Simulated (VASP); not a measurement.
All values below come from r2SCAN meta-GGA, VASP's PBE PAW potentials (set 64) (plane waves; VASP 6.6.1).

The input files of a VASP run:

### INCAR
```
# general
SYSTEM  = CuRhO2
PREC    = Accurate
ENCUT   = 520
LREAL   = .FALSE.
LASPH   = .TRUE.

# electronic loop
EDIFF   = 1E-6
NELM    = 100
ALGO    = Normal
LMAXMIX = 4
LMIXTAU = .TRUE.

# smearing
ISMEAR  = 0
SIGMA   = 0.05

# functional
METAGGA = R2SCAN

# ions
IBRION  = 2
NSW     = 60
ISIF    = 3
EDIFFG  = -0.02

# output
LWAVE   = .FALSE.
LCHARG  = .FALSE.
```

KPOINTS:
```
Automatic
0
Gamma
8 8 8
0 0 0
```

### POSCAR
```
CuRhO2
1
    1.5327031183     0.8849060807     5.6512067263
   -1.5327031183     0.8849060807     5.6512067263
    0.0000000000    -1.7698131483     5.6512067253
Cu Rh O
1 1 2
Direct
  0.0000000000   0.0000000000   0.0000000000
  0.5000000000   0.5000000000   0.5000000000
  0.8924242470   0.8924242470   0.8924242470
  0.1075757530   0.1075757530   0.1075757530
```

POTCAR, in this order: Cu Rh_pv O (PBE.64 set). Program: vasp_std.

Output

### OSZICAR
```
       N       E                     dE             d eps       ncg     rms          rms(c)
DAV:   1     0.374457712095E+03    0.37446E+03   -0.22412E+04  3158   0.226E+03
DAV:   2    -0.290050788468E+02   -0.40346E+03   -0.39294E+03  3277   0.533E+02
DAV:   3    -0.635915132332E+02   -0.34586E+02   -0.33697E+02  3694   0.158E+02
DAV:   4    -0.646483823420E+02   -0.10569E+01   -0.10538E+01  3533   0.286E+01
DAV:   5    -0.646836553519E+02   -0.35273E-01   -0.35269E-01  3947   0.509E+00    0.288E+01
DAV:   6    -0.548329812597E+02    0.98507E+01   -0.48956E+01  4116   0.146E+02    0.139E+01
DAV:   7    -0.498091917080E+02    0.50238E+01   -0.11520E+01  3913   0.126E+02    0.993E+00
DAV:   8    -0.501204379738E+02   -0.31125E+00   -0.17495E+00  4539   0.234E+01    0.513E+00
DAV:   9    -0.500838269909E+02    0.36611E-01   -0.40071E-01  4196   0.146E+01    0.161E+00
DAV:  10    -0.501199559570E+02   -0.36129E-01   -0.34038E-01  3988   0.165E+01    0.723E-01
DAV:  11    -0.501290325613E+02   -0.90766E-02   -0.28165E-02  4149   0.269E+00    0.729E-01
DAV:  12    -0.501069519579E+02    0.22081E-01   -0.17923E-02  3030   0.122E+00    0.425E-01
DAV:  13    -0.501297861821E+02   -0.22834E-01   -0.15154E-02  4251   0.297E+00    0.116E-01
DAV:  14    -0.501301222413E+02   -0.33606E-03   -0.25030E-03  4530   0.934E-01    0.955E-02
DAV:  15    -0.501301311979E+02   -0.89565E-05   -0.16221E-04  3305   0.117E-01    0.277E-02
DAV:  16    -0.501302110661E+02   -0.79868E-04   -0.17337E-04  4313   0.231E-01    0.464E-02
DAV:  17    -0.501301921374E+02    0.18929E-04   -0.64058E-05  4182   0.151E-01    0.153E-02
DAV:  18    -0.501302118652E+02   -0.19728E-04   -0.11336E-05  3832   0.366E-02    0.547E-03
DAV:  19    -0.501302126392E+02   -0.77407E-06   -0.75430E-07  2020   0.146E-02
   1 F= -.50130213E+02 E0= -.50130213E+02  d E =-.501302E+02
       N       E                     dE             d eps       ncg     rms          rms(c)
DAV:   1    -0.514424983602E+02   -0.13123E+01   -0.27445E+01  2997   0.798E+01    0.926E+00
DAV:   2    -0.503366976102E+02    0.11058E+01   -0.71446E+00  3856   0.565E+01    0.375E+00
DAV:   3    -0.501823131427E+02    0.15438E+00   -0.15898E+00  3861   0.391E+01    0.306E+00
DAV:   4    -0.501320395376E+02    0.50274E-01   -0.21938E-01  4016   0.135E+01    0.156E+00
DAV:   5    -0.501262741503E+02    0.57654E-02   -0.23503E-02  4082   0.196E+00    0.930E-01
DAV:   6    -0.501230510624E+02    0.32231E-02   -0.84608E-03  4644   0.323E+00    0.207E-01
DAV:   7    -0.501231179363E+02   -0.66874E-04   -0.30491E-03  3966   0.739E-01    0.548E-02
DAV:   8    -0.501229426114E+02    0.17532E-03   -0.14456E-03  3699   0.594E-01    0.664E-02
DAV:   9    -0.501232961816E+02   -0.35357E-03   -0.74701E-04  3521   0.320E-01    0.196E-02
DAV:  10    -0.501234674787E+02   -0.17130E-03   -0.79448E-05  3919   0.109E-01    0.115E-02
DAV:  11    -0.501234748425E+02   -0.73638E-05   -0.15180E-05  3598   0.526E-02    0.240E-03
DAV:  12    -0.501234757817E+02   -0.93914E-06   -0.13095E-06  2279   0.179E-02
   2 F= -.50123476E+02 E0= -.50123476E+02  d E =0.673686E-02
       N       E                     dE             d eps       ncg     rms          rms(c)
DAV:   1    -0.505528282822E+02   -0.42935E+00   -0.81466E+00  2997   0.415E+01    0.540E+00
DAV:   2    -0.502397599746E+02    0.31307E+00   -0.25151E+00  3765   0.343E+01    0.209E+00
DAV:   3    -0.501625934136E+02    0.77167E-01   -0.58487E-01  4065   0.265E+01    0.149E+00
DAV:   4    -0.501473577302E+02    0.15236E-01   -0.85600E-02  4102   0.778E+00    0.642E-01
DAV:   5    -0.501460645169E+02    0.12932E-02   -0.70167E-03  4264   0.108E+00    0.447E-01
DAV:   6    -0.501453242605E+02    0.74026E-03   -0.27652E-03  4831   0.187E+00    0.956E-02
DAV:   7    -0.501452845068E+02    0.39754E-04   -0.94614E-04  4166   0.580E-01    0.312E-02
DAV:   8    -0.501454456984E+02   -0.16119E-03   -0.14843E-04  3311   0.123E-01    0.214E-02
DAV:   9    -0.501454398306E+02    0.58678E-05   -0.12366E-05  3743   0.366E-02    0.121E-02
DAV:  10    -0.501454363633E+02    0.34673E-05   -0.15656E-05  4460   0.565E-02    0.515E-03
DAV:  11    -0.501454387502E+02   -0.23869E-05   -0.46019E-06  3004   0.304E-02    0.181E-03
DAV:  12    -0.501454387653E+02   -0.15113E-07   -0.45159E-07  1635   0.845E-03
   3 F= -.50145439E+02 E0= -.50145439E+02  d E =-.152261E-01
       N       E                     dE             d eps       ncg     rms          rms(c)
DAV:   1    -0.501455448027E+02   -0.10605E-03   -0.22102E-03  3004   0.699E-01    0.875E-02
DAV:   2    -0.501454554230E+02    0.89380E-04   -0.64108E-04  3819   0.542E-01    0.337E-02
DAV:   3    -0.501454413316E+02    0.14091E-04   -0.15429E-04  4058   0.417E-01    0.260E-02
DAV:   4    -0.501454368901E+02    0.44415E-05   -0.20949E-05  4065   0.130E-01    0.119E-02
DAV:   5    -0.501454369717E+02   -0.81629E-07   -0.14379E-06  1716   0.167E-02
   4 F= -.50145437E+02 E0= -.50145437E+02  d E =-.152243E-01
```

### OUTCAR
```
------------------------ aborting loop because EDIFF is reached ----------------------------------------
  FORCE on cell =-STRESS in cart. coord.  units (eV):
  Direction    XX          YY          ZZ          XY          YZ          ZX
  --------------------------------------------------------------------------------------
  Total        0.0451508      0.0451508     -0.0631290      0.0000000      0.0000000      0.0000000
  in kB        1.5395257      1.5395251     -2.1525368      0.0000000      0.0000001      0.0000000
  external PRESSURE =       0.3088380 kB  Pullay stress =       0.0000000 kB
  volume of cell :       46.99
      direct lattice vectors                 reciprocal lattice vectors
     1.543247258  0.890993735  5.695441250     0.323992152  0.187056988  0.058526351
    -1.543247258  0.890993735  5.695441250    -0.323992152  0.187056988  0.058526351
     0.000000000 -1.781988471  5.695441250     0.000000000 -0.374113976  0.058526318
 POSITION                                       TOTAL-FORCE (eV/Angst)
 -----------------------------------------------------------------------------------
      0.00000     -0.00000      0.00000         0.000000     -0.000000      0.000000
      0.00000     -0.00000      8.54316         0.000000     -0.000000      0.000000
      0.00000     -0.00000     15.25215         0.000000     -0.000000      0.013945
      0.00000     -0.00000      1.83417         0.000000      0.000000     -0.013945
 -----------------------------------------------------------------------------------
    total drift:                               -0.000000     -0.000000      0.000000
  FREE ENERGIE OF THE ION-ELECTRON SYSTEM (eV)
  ---------------------------------------------------
  free  energy   TOTEN  =       -50.1454369717 eV

  energy  without entropy=      -50.1454369717  energy(sigma->0) =      -50.14543697

 reached required accuracy - stopping structural energy minimisation
```
(Selected blocks of OUTCAR.)

### CONTCAR
```
CuRhO2
   1.00000000000000
     1.5432472580364334    0.8909937347316955    5.6954412495936655
    -1.5432472580364334    0.8909937347316955    5.6954412495936655
     0.0000000000000000   -1.7819884708336828    5.6954412497885798
  Cu              Rh              O
     1     1     2
Direct
     0.0000000000000000    0.0000000000000000    0.0000000000000000
     0.5000000000000000    0.5000000000000000    0.5000000000000000
     0.8926527456977863    0.8926527456977863    0.8926527457001381
     0.1073472543022137    0.1073472543022137    0.1073472542998619
```

File OUTCAR:
```
 val. band max:        5.8016210385   @ k =  -0.3750   0.3750   0.0000

 cond. band min:       6.9544753689   @ k =   0.3750   0.3750   0.0000


 Fermi energy:         6.0783420026

 k-point     1 :       0.0000    0.0000    0.0000
  band No.  band energies     occupation
      1     -42.2111      2.00000
      2     -42.2111      2.00000
      3     -42.1156      2.00000
      4     -15.4364      2.00000
      5     -14.0811      2.00000
      6      -2.6067      2.00000
      7      -1.0948      2.00000
      8      -1.0948      2.00000
      9       1.5372      2.00000
     10       2.2734      2.00000
     11       2.5312      2.00000
     12       2.5312      2.00000
     13       3.6665      2.00000
     14       3.6665      2.00000
     15       3.8666      2.00000
     16       3.8666      2.00000
     17       4.1791      2.00000
     18       4.1791      2.00000
     19       4.9471      2.00000
     20       8.2715      0.00000
     21       8.9216      0.00000
     22       8.9216      0.00000
     23      12.9102      0.00000

 k-point     2 :       0.1250   -0.0000    0.0000
  band No.  band energies     occupation
      1     -42.2364      2.00000
      2     -42.2168      2.00000
      3     -42.1111      2.00000
      4     -15.3012      2.00000
      5     -14.1361      2.00000
      6      -2.3867      2.00000
      7      -1.2166      2.00000
      8      -0.9511      2.00000
      9       1.4345      2.00000
     10       1.7957      2.00000
     11       2.0693      2.00000
     12       2.7000      2.00000
     13       3.7771      2.00000
     14       3.7941      2.00000
     15       3.8564      2.00000
     16       3.9223      2.00000
     17       4.3498      2.00000
     18       4.5466      2.00000
     19       4.9901      2.00000
     20       8.3906      0.00000
     21       8.6152      0.00000
     22       8.8078      0.00000
     23      13.5546      0.00000

 k-point     3 :       0.2500   -0.0000    0.0000
...
```

Energy and stress use the plane-wave basis of the starting cell.

The structure comes from a computed database's CuRhO2 entry (R-3m); how it stands against other phases isn't given here. This run relaxes it. Symmetry was kept, so distortions that lower it aren't found. The start is the result of an earlier pass.
